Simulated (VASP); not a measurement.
Input:

```xyz
3
Lattice="0.0000 3.3729 3.3729 3.3729 0.0000 3.3729 3.3729 3.3729 0.0000" Properties=species:S:1:pos:R:3 pbc="T T T"
Mg     1.6865     1.6865     1.6865
Mg     5.0594     5.0594     5.0594
Sn     0.0000     0.0000     0.0000
```

Computed with r2SCAN meta-GGA, VASP's PBE PAW potentials (set 64) (plane waves; VASP). Run with 400 eV cut-off, 13×13×13 Γ-centred mesh, Gaussian smearing of 0.010 eV, potentials Mg Sn_d.

Task: Give the direction-averaged independent-particle dielectric function (no local fields, no excitons; a broadening of 0.1 eV leaves a tail below the gap, and fine structure carries the noise of the k-mesh).

Result: 
```
ħω (eV)      ε₁     ε₂
-------  ------  -----
0.00      15.45   0.00
0.20      15.52   0.07
0.50      15.91   0.19
0.70      16.38   0.29
1.00      17.50   0.49
1.20      18.65   0.69
1.50      21.37   1.24
1.80      26.75   3.07
2.00      31.60   9.49
2.30      36.06  20.80
2.50      34.37  36.81
2.80      -1.81  38.08
3.00       3.69  29.61
3.30     -14.49  34.42
3.60     -16.25  13.74
3.80     -12.71  11.38
4.10     -10.06   8.91
4.30      -8.80   6.70
4.60      -7.67   7.08
4.90      -7.29   4.79
5.10      -5.94   4.22
5.40      -6.38   3.78
5.60      -5.36   2.40
5.90      -4.39   2.29
6.10      -4.13   2.27
6.40      -3.86   1.50
6.70      -2.81   1.34
6.90      -2.82   1.71
7.20      -2.79   1.05
7.40      -2.57   1.06
7.70      -2.30   0.70
8.00      -1.84   0.58
```
ε₂ peaks at 2.7 eV (height 47.9), 3.2 eV (height 40.2); ε₁(0) averages 15.45, so the electronic refractive index below the gap tends to √15.45 = 3.93.

The compound is Mg2Sn in the antifluorite structure. It was relaxed first.
